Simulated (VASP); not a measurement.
Computed with PW91 GGA, VASP's PBE PAW potentials (set 64) (plane waves; VASP 6.6.1).

VASP ran on this input.

POSCAR:
```
K
4.5726140
 -0.5773502859   0.5773502859   0.5773502859
  0.5773502859  -0.5773502859   0.5773502859
  0.5773502859   0.5773502859  -0.5773502859
K
1
direct
  0.0000000000   0.0000000000   0.0000000000
```

### KPOINTS
```
k-points along high-symmetry lines
15
Line-mode
Reciprocal
  0.000000   0.000000   0.000000 ! GAMMA
  0.500000  -0.500000   0.500000 ! H

  0.500000  -0.500000   0.500000 ! H
  0.000000  -0.000000   0.500000 ! N

  0.000000  -0.000000   0.500000 ! N
  0.000000   0.000000   0.000000 ! GAMMA

  0.000000   0.000000   0.000000 ! GAMMA
  0.250000   0.250000   0.250000 ! P

  0.250000   0.250000   0.250000 ! P
  0.500000  -0.500000   0.500000 ! H

  0.250000   0.250000   0.250000 ! P
  0.000000  -0.000000   0.500000 ! N
```

### INCAR
```
# general
SYSTEM = K
PREC   = Accurate
ENCUT  = 520
LREAL  = .FALSE.
LASPH  = .TRUE.
ICHARG = 11

# electronic loop
EDIFF  = 1E-7
NELM   = 100
ALGO   = Normal

# smearing
ISMEAR = 0
SIGMA  = 0.05

# functional
GGA    = 91

# output
LWAVE  = .FALSE.
LCHARG = .FALSE.
LORBIT = 11
```

POTCAR, in this order: K_sv (PBE.64 set). Program: vasp_std. Read from the step before: CHGCAR.

What VASP printed:

File OSZICAR:
```
       N       E                     dE             d eps       ncg     rms          rms(c)
DAV:   1     0.451008912813E+02    0.45101E+02   -0.36814E+03  1440   0.853E+02
DAV:   2     0.375981300425E+00   -0.44725E+02   -0.44498E+02  1448   0.210E+02
DAV:   3    -0.110686667436E+01   -0.14828E+01   -0.14793E+01  2320   0.347E+01
DAV:   4    -0.115364851233E+01   -0.46782E-01   -0.46158E-01  2192   0.437E+00
DAV:   5    -0.115413661340E+01   -0.48810E-03   -0.48809E-03  2256   0.302E-01
DAV:   6    -0.115413843618E+01   -0.18228E-05   -0.18228E-05  2400   0.211E-02
DAV:   7    -0.115413844434E+01   -0.81579E-08   -0.81629E-08  2408   0.107E-03
   1 F= -.11541384E+01 E0= -.11535933E+01  d E =-.109029E-02
```

File OUTCAR:
```
 val. band max:        0.3877170455   @ k =   0.0536   0.0536   0.4464

 cond. band min:       0.4436875284   @ k =   0.0714   0.0714   0.4286



 k-point     1 :       0.0000    0.0000    0.0000
  band No.  band energies     occupation
      1     -32.2528      2.00000
      2     -15.7603      2.00000
      3     -15.7603      2.00000
      4     -15.7603      2.00000
      5      -2.2817      2.00000
      6       4.1331      0.00000
      7       4.1331      0.00000
      8       4.1332      0.00000

 k-point     2 :       0.0357   -0.0357    0.0357
  band No.  band energies     occupation
      1     -32.2527      2.00000
      2     -15.7614      2.00000
      3     -15.7608      2.00000
      4     -15.7608      2.00000
      5      -2.2499      2.00000
      6       4.0966      0.00000
      7       4.0966      0.00000
      8       4.1521      0.00000

 k-point     3 :       0.0714   -0.0714    0.0714
  band No.  band energies     occupation
      1     -32.2524      2.00000
      2     -15.7647      2.00000
      3     -15.7625      2.00000
      4     -15.7625      2.00000
      5      -2.1551      2.00000
      6       3.9980      0.00000
      7       3.9981      0.00000
      8       4.2084      0.00000

 k-point     4 :       0.1071   -0.1071    0.1071
  band No.  band energies     occupation
      1     -32.2519      2.00000
      2     -15.7696      2.00000
      3     -15.7653      2.00000
      4     -15.7653      2.00000
      5      -1.9986      2.00000
      6       3.8630      0.00000
      7       3.8630      0.00000
      8       4.2658      0.00000

 k-point     5 :       0.1429   -0.1429    0.1429
  band No.  band energies     occupation
      1     -32.2513      2.00000
      2     -15.7758      2.00000
      3     -15.7690      2.00000
      4     -15.7690      2.00000
      5      -1.7830      2.00000
      6       3.7174      0.00000
      7       3.7174      0.00000
      8       3.8564      0.00000
...
```

The density is held fixed in this step, so its total energy and stress have no physical meaning. K is a metal: the "val. band max" and "cond. band min" are neighbouring points of one band, on either side of the Fermi level that VASP set in this step, not the edges of a gap. That level and the occupations come from the points on this path alone, not from a full mesh, so they don't show where the bands cross the true Fermi level of K.

The compound is K in the bcc structure. The cell was not relaxed at this level.
